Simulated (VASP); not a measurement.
Consider the following.

```xyz
1
Lattice="0.0000 2.0773 2.0773 2.0773 0.0000 2.0773 2.0773 2.0773 0.0000" Properties=species:S:1:pos:R:3 pbc="T T T"
Au     0.0000     0.0000     0.0000
```

The numbers are results of PBE GGA, VASP's PBE PAW potentials (set 64) (plane waves; VASP), not measurements. Settings: 480 eV cut-off, 14×14×14 Γ-centred mesh, first-order Methfessel-Paxton smearing of 0.10 eV, potentials Au.

Each row applies one change to this cell, which was relaxed at other settings and keeps the small stress of the first row; at a fixed cut-off the stress holds a Pulay part, so it need not integrate to ΔE exactly. Stress is in GPa, positive when the cell is compressed.

```csv
change,ΔE (meV/atom),σxx,σyy,σzz,"largest shear component, with its sign (GPa)",largest force (eV/Å)
none,0.0,0.01,0.01,0.01,0.00,0.000
uniaxial strain of +1.5 % along x,2.0,-2.27,-1.79,-1.79,0.00,0.000
biaxial strain of +2.0 % in the xy plane,11.5,-4.88,-4.88,-4.54,0.00,0.000
biaxial strain of -0.5 % in the xy plane,0.9,1.52,1.52,1.32,0.00,0.000
isotropic strain of -2.0 %,32.3,10.33,10.33,10.33,0.00,0.000
uniaxial strain of +0.5 % along y,0.2,-0.61,-0.81,-0.61,0.00,0.000
biaxial strain of +0.5 % in the xz plane,0.7,-1.40,-1.20,-1.40,0.00,0.000
isotropic strain of +1.0 %,6.4,-3.76,-3.76,-3.76,0.00,0.000
```

Failed runs are left out, and for metals the shear rows, which the mesh's noise covers.

The compound is Au in the fcc structure.
